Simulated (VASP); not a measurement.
Al2O3 (corundum): the PBEsol gap over mesh and path against the volume, with shape and ions relaxed at each volume; PBEsol's own equilibrium is at 8.565 Å³/atom. VASP (PAW), 520 eV cut-off, 6×6×6 Γ-centred mesh, Gaussian smearing of 0.050 eV, potentials Al O.  Fit the value as a straight line in ln V.

```
V (Å³/atom)  PBEsol gap over mesh and path (eV)
-----------  ----------------------------------
7.537                                     7.623
7.794                                     7.197
8.051                                     6.792
8.308                                     6.404
8.565                                     6.037
8.822                                     5.683
```

Problem. Fit the rows as the text says and predict the value at 9.079.

Solution. The slope against ln V is -12.32 eV, the volume deformation potential of this gap. The line misses the rows by up to 0.010 and gives 5.319 at 9.079. The run gave 5.331, +0.012 from the line.

Left out are failed runs and those whose mesh is unfit for this quantity.

The compound is Al2O3 in the corundum structure.
